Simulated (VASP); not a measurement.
A convergence study with VASP on Li2Se (antifluorite): one setting is varied, all else stays as given below, so the limit is that of these other settings. The cell's lengths are 1 % over those of the tabulated start and one atom is moved, so it is off equilibrium.

```
Li2Se
1.0
    0.00000     3.03000     3.03000
    3.03000     0.00000     3.03000
    3.03000     3.03000     0.00000
Li Se
2 1
Direct
  0.25000   0.25000   0.25000
  0.75000   0.75000   0.75000
  0.99000   0.01000   0.01000
```

Method: PBE GGA, VASP's PBE PAW potentials (set 64) (plane waves; VASP). The tightest run used: 1000 eV cut-off, 7×7×7 Γ-centred mesh, Gaussian smearing of 0.050 eV, potentials Li_sv Se.

Gaps are read on the run's mesh, which can miss a band edge.

| setting | E (eV/atom) | pressure (GPa) | largest force (eV/Å) | gap on the mesh (eV) | plane waves |
|---|---|---|---|---|---|
| ENCUT = 250 | -4.8147 | -4.52 | 0.261 | 2.983 | 531 |
| ENCUT = 300 | -4.0638 | -4.89 | 0.229 | 3.027 | 668 |
| ENCUT = 350 | -3.7962 | -4.14 | 0.200 | 3.074 | 869 |
| ENCUT = 400 | -3.7275 | -2.56 | 0.182 | 3.102 | 1019 |

Q: These are the cheaper rows. Estimate the results at ENCUT = 1000, and how far the last row shown lies from them.

A: 
```tsv
quantity	tightest run	last row shown is off by
E (eV/atom)	-3.7072	-0.0203
pressure (GPa)	-0.82	-1.74
largest force (eV/Å)	0.175	0.006
gap on the mesh (eV)	3.119	-0.017
```

Left out are rungs that failed or repeat a setting and relaxations that didn't move; long series are thinned to 24 rows.

The compound is Li2Se in the antifluorite structure. The cell was not relaxed at this level, it is distorted from the ideal structure.
